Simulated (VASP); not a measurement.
**VASP inputs for NiSe₂ (distorted fluorite)**

INCAR

```
LCHARG = .TRUE.
NSW = 0
PREC = Accurate
NBANDS = 18
GGA = PE
LWAVE = .FALSE.
ENCUT = 520
LASPH = .TRUE.
ISMEAR = -1
EDIFF = 1E-7
NELM = 120
ISIF = 2
LELF = .TRUE.
IBRION = -1
LREAL = .FALSE.
SIGMA = 0.02
```

KPOINTS

```
KPOINTS created by Atomic Simulation Environment
0
Gamma
6 6 6
0 0 0
```

POSCAR

```
Ni Se
 1.0000000000000000
     0.0758000000000000    2.9824000000000002    2.9363000000000001
     3.0554999999999999    0.0852000000000000    2.9268999999999998
     3.2494999999999998    3.1669999999999998   -0.1088000000000000
 Ni  Se
   1   2
Cartesian
  5.9772916899999995  3.2555441799999998  3.1123134599999998
  1.6930382200000000  1.4154890000000000  1.5169257100000000
  4.6139474399999996  4.7829153799999995  4.3742722700000005
```

VASP ran with the recommended PBE PAW datasets (22 valence electrons in the cell).

Q: Predict the results.

A: gap between bands v and c on the k mesh -1.38 eV (bands overlap: a metal); least direct gap on the k mesh 0.18 eV; pressure 1.3 GPa; largest force 0.82 eV/Å.

Cost: the PBE single point behind this (3 atoms in its input) took 1.8 min on one MPI rank of Intel Xeon Platinum 8488C. Command: `mpirun -np 1 vasp_std`. The host was shared with other jobs, which can slow a run.
